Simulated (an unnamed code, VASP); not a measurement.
**Au (Au wire along [100], 7 atoms a period): VASP beside the unnamed code**

One calculation is typed for both programs; each brings its own data sets. How far apart do they land? Of the first pair: The structure shown is the start of the unnamed-code relaxation below; VASP solves that cell, so the two are compared at the walk's first step.

Method: plane waves, with VASP 6.6.1 beside it; PBE, in the unnamed code.

## 1. The structure

The cell holds 7 atoms: 7 Au. Its edges and angles: a = 10.960 Å, b = 10.960 Å, c = 4.160 Å, α = 90.0°, β = 90.0°, γ = 90.0°. Vacuum lies along a and b. The structure's axis is c.

## 2. The unnamed code: relaxation, PBE

The unnamed code runs on its default PAW (the set named soft_2) files.

The two programs are compared at the cell with which this relaxation starts, whose forces are those of its first step.

Input file input.yaml:

```yaml
crystal:
  lattice:
    - [10.96, 0.0, 0.0]
    - [0.0, 10.96, 0.0]
    - [0.0, 0.0, 4.16]
  atoms:
    - { symbol: Au, position: [0.310218978, 0.689781022, 0.0] }
    - { symbol: Au, position: [0.5, 0.5, 0.0] }
    - { symbol: Au, position: [0.689781022, 0.689781022, 0.0] }
    - { symbol: Au, position: [0.310218978, 0.5, 0.5] }
    - { symbol: Au, position: [0.5, 0.310218978, 0.5] }
    - { symbol: Au, position: [0.5, 0.689781022, 0.5] }
    - { symbol: Au, position: [0.689781022, 0.5, 0.5] }
kpoints:
  mp_grid: { grid: [1, 1, 20] }
scf:
  occupations: { method: fermi_dirac, width: 0.05 }
hamiltonian:
  xc: pbe
relax:
  cell: { fix: [a, b, alpha, beta, gamma] }
  max_steps: 60
```

The run is started by

```bash
$ dft run input.yaml --threads 8 --pin off --max-ram 16384MiB --backend cpu --events-out ev --progress --plain --runs-dir out
```

Numbers of over 12 decimals in the logs are rounded to 6 here.

The log of the run:

```text
Engine: dft, x86_64-unknown-linux-gnu
Pseudopotentials: kind: paw
Pseudopotential: Au, paw, valence charge 19, recommended cutoff 420 eV (normal), Au.paw
Functional definition: PBE
  parameter kappa = 0.804
  parameter beta = 0.066725
  exchange = pbe_x(kappa = kappa, mu = beta*pi^2/3)
  correlation = pbe_c(beta = beta)
Crystal: 7 atoms, lattice volume = 499.706 Å³
Basis set: ecut = 420 eV, 9757 PW (Γ), exchange–correlation on 150×150×60 points (8 copies of the dense FFT grid, shifted against one another)
Bands: 80, of which v1, the nominal top of the filled ones, is band 67 counted from 1 (66 counted from 0)
Symmetry: 4 space group operations
Space group: Pmm2 (ITA 25), of the structure as read, at distance tolerance 7.9e-5 Å
k-points: 11 of 20
Non-local potential: Au, projectors of the file, l = 0: 3, l = 1: 2, l = 2: 2, l = 3: 1
PAW form: soft (Blöchl's): semilocal exchange-correlation on the pseudo side does not see the compensation charge
PAW one-centre angular grid: Au, 590 points (default); XC on 64 Gauss nodes
Initial density: superposition of atomic densities (neutral atoms: chi_scale 0, normalization atom), corrected by the library's trained network
Initial wavefunctions: pseudopotential atomic-orbital guess
Functional: x = pbe(κ = 0.804, μ = 0.219515), c = pbe(β = 0.066725)
SCF iter   1: F=—  HF=-92039.110431 eV  |F-HF|=—  |Δ(HF+E_count)|=         —  Δρ=2.77e-3  dr2=7.91e-2  ethr=1.77e-3  ⟨swp⟩=6.5  Hψ=3436  notcnv=0  defer=19
preconditioner: auto → LDOS  [metal: Δε(μ)=0.026 eV  Ē_g=6.690 eV  σ=0.050 eV  W_gap=0.13  n_scr=86 (ndim 8)  ℏωp=14.6 eV  f_vac=0.611  D(μ)=3.85/eV (n_scr^D=12)  β→1.0]
SCF iter   2: F=—  HF=-92039.112651 eV  |F-HF|=—  |Δ(HF+E_count)|=   2.22e-3  Δρ=1.67e-3  dr2=2.40e-2  ethr=5.95e-5  ⟨swp⟩=2.2  Hψ=1530  notcnv=0  defer=57
SCF iter   3: F=—  HF=-92039.110030 eV  |F-HF|=—  |Δ(HF+E_count)|=   2.62e-3  Δρ=9.24e-4  dr2=1.05e-2  ethr=1.80e-5  ⟨swp⟩=2.0  Hψ=1536  notcnv=0  defer=57
SCF iter   4: F=—  HF=-92039.108104 eV  |F-HF|=—  |Δ(HF+E_count)|=   1.93e-3  Δρ=3.48e-4  dr2=1.34e-3  ethr=7.86e-6  ⟨swp⟩=2.1  Hψ=1244  notcnv=0  defer=57
SCF iter   5: F=—  HF=-92039.107864 eV  |F-HF|=—  |Δ(HF+E_count)|=   2.40e-4  Δρ=1.01e-4  dr2=1.63e-4  ethr=1.01e-6  ⟨swp⟩=2.1  Hψ=1243  notcnv=0  defer=57
SCF iter   6: F=—  HF=-92039.107845 eV  |F-HF|=—  |Δ(HF+E_count)|=   1.94e-5  Δρ=2.72e-5  dr2=6.44e-6  ethr=1.22e-7  ⟨swp⟩=2.0  Hψ=1255  notcnv=0  defer=57
SCF iter   7: F=—  HF=-92039.107666 eV  |F-HF|=—  |Δ(HF+E_count)|=   1.79e-4  Δρ=1.03e-5  dr2=9.21e-7  ethr=4.84e-9  ⟨swp⟩=2.3  Hψ=1449  notcnv=0  defer=57
SCF iter   8: F=-92039.107666 eV  HF=-92039.107666 eV  |F-HF|=1.52e-8  |Δ(HF+E_count)|=   2.95e-8  Δρ=3.05e-6  dr2=7.51e-8  ethr=7.52e-11  ⟨swp⟩=3.0  Hψ=3565  notcnv=0
SCF 1 converged in 8 iterations: F = -92039.107666 eV  dr2 = 7.51e-8
  greatest PAW one-centre occupation: 1.000 electrons in one spin orbital (limit 2), on the Au atom at site 1 (counted from 0), in its partial waves of l = 0
relax step   1: F+E_penalty+E_count = -92039.10766593 eV  Δ(F+E_penalty+E_count) = +0.000e0 eV  max|allowed force component| = 1.156e0 eV/Å  Δτ_max = 0.0000 Å  P = -2.192 GPa  Ω = 499.706 Å³  fix = [a, b, alpha, beta, gamma]  reactions: a -2.044, b -2.075 GPa  (8 SCF iters, dr2 threshold 1.00e-7 eV, accepted)
[...]
relax step   6: F+E_penalty+E_count = -92040.09632296 eV  Δ(F+E_penalty+E_count) = -3.597e-3 eV  max|allowed force component| = 2.667e-1 eV/Å  Δτ_max = 0.1666 Å  P = -0.251 GPa  Ω = 546.439 Å³  energy of the carried Pulay correction = -3.626e-3 eV  fix = [a, b, alpha, beta, gamma]  reactions: a -0.023, b -0.110 GPa  (9 SCF iters, dr2 threshold 7.00e-7 eV, accepted)
[...]
relax step   7: F+E_penalty+E_count = -92040.13095209 eV  Δ(F+E_penalty+E_count) = -3.463e-2 eV  max|allowed force component| = 3.128e-2 eV/Å  Δτ_max = 0.0584 Å  P = +0.027 GPa  Ω = 535.827 Å³  energy of the carried Pulay correction = -2.831e-3 eV  fix = [a, b, alpha, beta, gamma]  reactions: a +0.050, b +0.002 GPa  (8 SCF iters, dr2 threshold 7.00e-7 eV, accepted)
[...]
relax step   8: F+E_penalty+E_count = -92040.13149017 eV  Δ(F+E_penalty+E_count) = -5.381e-4 eV  max|allowed force component| = 9.342e-3 eV/Å  Δτ_max = 0.0078 Å  P = +0.028 GPa  Ω = 536.541 Å³  energy of the carried Pulay correction = -2.885e-3 eV  fix = [a, b, alpha, beta, gamma]  reactions: a +0.048, b +0.031 GPa  (7 SCF iters, dr2 threshold 6.11e-8 eV, accepted)
[...]
relax step   9: F+E_penalty+E_count = -92040.13449747 eV  Δ(F+E_penalty+E_count) = -3.007e-3 eV  max|allowed force component| = 9.070e-3 eV/Å  Δτ_max = 0.0000 Å  P = +0.028 GPa  Ω = 536.541 Å³  fix = [a, b, alpha, beta, gamma]  reactions: a +0.046, b +0.030 GPa  stress off target by 8.87e-3 GPa on what of the cell is left free  SCF on the basis re-selected at this cell (its energy is not comparable with the rows above)  (10 SCF iters)
basis re-selected at this cell: Δ(F+E_penalty+E_count) = -3.007e-3 eV, ΔP = -0.000 GPa vs the last step (what re-selecting the basis moved, of the pressure what is left beyond the Pulay correction that the steps carried, after the strain that the cell walked since its last selection, with what the two solves' SCF thresholds leave and, on support functions, any second-order correction that the steps lacked; it is no m [...]
SCF converged after 10 iterations
Free energy (F): -92040.134497 eV
Harris-Foulkes:  -92040.134497 eV  (|F-HF|=1.02e-10)
Internal energy: -92040.111217 eV  (E = F + TS)
E sigma→0 (E₀):  -92040.122857 eV
Entropy (-TS):   -0.023281 eV (-3.326 meV/atom)
Fermi energy:    0.646513 eV
--- Per-component energies (eV) ---
  E_band       = -3975.391602
  E_kinetic    = 4236.028802
  E_local      = -60498.882850  (includes V_loc(G=0)·N_el)
  E_nonlocal   = 523.958675
  E_hartree    = 28109.199408
  E_xc         = -1587.630475
  E_vxc        = -1914.045060  (∫ρ·V_xc dr)
  E_paw        = -67952.271517  (= ΣΔE_a)
  E_vpaw       = -2540.859977  (= ΣTr[D̂ρ^β])
  E_aug_tail   = 0.010003  (compensation charges beyond the density's cutoff)
  E_ewald      = 5129.476738
  E_smearing   = -0.023281  (= −TS)
  E_closure    = -0.000000  (closes the sum)
  Σ components = -92040.134497   (vs F -92040.134497, Δ=0.00e0)
--- Forces (eV/Å), atoms counted from 1 ---
  atom   1  Au    -0.00906955    -0.00205641     0.00000000
  atom   2  Au     0.00000000     0.00129958     0.00000000
  atom   3  Au     0.00906955    -0.00205641     0.00000000
  atom   4  Au    -0.00588236    -0.00153842     0.00000000
  atom   5  Au     0.00000000     0.00081995     0.00000000
  atom   6  Au     0.00000000     0.00506203     0.00000000
  atom   7  Au     0.00588236    -0.00153842     0.00000000
  max |Σ_I F_I| component: 8.08e-6 eV/Å
--- Stress (GPa, compression-positive) ---
        0.045619       0.000000       0.000000
        0.000000       0.029881       0.000000
        0.000000       0.000000       0.008868
  P = ⅓ Tr σ = 0.0281 GPa (0.281 kbar)
--- Relaxed structure (8 steps of the walk, 8 accepted, 1 SCFs on fresh bases) ---
  F+E_penalty+E_count = -92040.13449747 eV   max|allowed force component| = 9.070e-3 eV/Å   (the final SCF, on the basis selected at the relaxed cell)
  cell:  # Å, volume = 536.5407 Å³
    - [10.96, 0.0, 0.0]
    - [0.0, 10.96, 0.0]
    - [0.0, 0.0, 4.466647]
  atoms:
    - { symbol: Au, position: [0.362051, 0.671026, 0.0] }
    - { symbol: Au, position: [0.5, 0.440987, 0.0] }
    - { symbol: Au, position: [0.637949, 0.671026, 0.0] }
    - { symbol: Au, position: [0.361202, 0.524652, 0.5] }
    - { symbol: Au, position: [0.5, 0.305081, 0.5] }
    - { symbol: Au, position: [0.5, 0.742139, 0.5] }
    - { symbol: Au, position: [0.638798, 0.524652, 0.5] }
```

The job ended after 14 s (8 threads of AMD EPYC 9R45 (Zen 5), shared host; peak memory 1.8 GiB).

## 3. VASP: single point, PBE, start cell, pair 1

The same cell, functional, mesh and smearing now go to VASP, with its own data sets.

Lines of VASP's logs that name or quote its potential files are left out.

Input file INCAR:

```
SYSTEM = Au
PREC = Accurate
ENCUT = 400
EDIFF = 1E-06
NELM = 120
ISMEAR = -1
SIGMA = 0.05
LREAL = .FALSE.
ALGO = Normal
GGA = PE
NBANDS = 47
LASPH = .TRUE.
LORBIT = 11
LWAVE = .FALSE.
LCHARG = .FALSE.
ISIF = 2
GGA_COMPAT = .FALSE.
KPAR = 2
```

Input file POSCAR:

```
Au
1.0
   10.9600000000      0.0000000000      0.0000000000
    0.0000000000     10.9600000000      0.0000000000
    0.0000000000      0.0000000000      4.1600000000
Au
7
Direct
    0.3102189781      0.6897810219      0.0000000000
    0.5000000000      0.5000000000      0.0000000000
    0.6897810219      0.6897810219      0.0000000000
    0.3102189781      0.5000000000      0.5000000000
    0.5000000000      0.3102189781      0.5000000000
    0.5000000000      0.6897810219      0.5000000000
    0.6897810219      0.5000000000      0.5000000000
```

Input file KPOINTS:

```
Automatic mesh
0
Gamma
1 1 20
0 0 0
```

PAW data sets: Au (PBE family, release 64).

The run is started by

```bash
$ mpirun -np 2 vasp_std
```

The log of the run:

```text
[banner, memory and clock lines left out]
running    2 mpi-ranks, on    1 nodes
 distrk:  each k-point on    1 cores,    2 groups
 distr:  one band on    1 cores,    1 groups

 POSCAR found type information on POSCAR Au
 POSCAR found :  1 types and       7 ions
 LDA part: xc-table for (Slater+PW92), standard interpolation
 POSCAR, INCAR and KPOINTS ok, starting setup
 FFT: planning ... GRIDC
 FFT: planning ... GRID_SOFT
 FFT: planning ... GRID
 WAVECAR not read
 entering main loop
       N       E                     dE             d eps       ncg     rms          rms(c)
DAV:   1     0.456548651277E+03    0.45655E+03   -0.26286E+04  1034   0.106E+03
DAV:   2     0.216802374171E+02   -0.43487E+03   -0.39813E+03  1324   0.217E+02
DAV:   3    -0.167808608492E+02   -0.38461E+02   -0.36620E+02  1256   0.623E+01
DAV:   4    -0.174960715834E+02   -0.71521E+00   -0.71410E+00  1162   0.897E+00
DAV:   5    -0.175166161419E+02   -0.20545E-01   -0.20542E-01  1258   0.151E+00    0.116E+01
DAV:   6    -0.164652505001E+02    0.10514E+01   -0.35286E+00  1034   0.984E+00    0.845E+00
DAV:   7    -0.164080812777E+02    0.57169E-01   -0.31247E-01  1048   0.297E+00    0.397E+00
DAV:   8    -0.164030680755E+02    0.50132E-02   -0.38341E-02  1159   0.179E+00    0.759E-01
DAV:   9    -0.164017011037E+02    0.13670E-02   -0.46752E-03  1145   0.714E-01    0.126E-01
DAV:  10    -0.164016435867E+02    0.57517E-04   -0.14983E-03  1104   0.238E-01    0.582E-02
DAV:  11    -0.164016347236E+02    0.88631E-05   -0.55810E-04  1063   0.216E-01    0.591E-02
DAV:  12    -0.164017274125E+02   -0.92689E-04   -0.23059E-04  1101   0.120E-01    0.182E-02
DAV:  13    -0.164020279409E+02   -0.30053E-03   -0.70694E-05  1099   0.314E-02    0.119E-02
DAV:  14    -0.164022912464E+02   -0.26331E-03   -0.16444E-05  1128   0.173E-02    0.507E-03
DAV:  15    -0.164023666620E+02   -0.75416E-04   -0.41767E-06   817   0.881E-03    0.350E-03
DAV:  16    -0.164024007714E+02   -0.34109E-04   -0.19675E-06   760   0.678E-03    0.196E-03
DAV:  17    -0.164024223350E+02   -0.21564E-04   -0.15950E-06   756   0.409E-03    0.991E-04
DAV:  18    -0.164024254878E+02   -0.31528E-05   -0.34598E-07   719   0.238E-03    0.426E-04
DAV:  19    -0.164024257374E+02   -0.24959E-06   -0.10441E-07   636   0.112E-03
   1 F= -.16402426E+02 E0= -.16385776E+02  d E =-.333000E-01
```

[end of part 1 of 2]

[Lines on the potential files, build, host, timing and source positions are cut from VASP's logs without a mark.]

[Logs are printed without paths, hosts, clocks, repeated set-up lines and the standing remarks that a program may print on its own settings, such as how far it seeks lower states.]

[Hosts, paths, dates, database ids (printed as entryN), source tags and the programs' standing remarks are cut or masked in the printed files.]

[VASP runs that did not converge can be left out without a line of their own.]
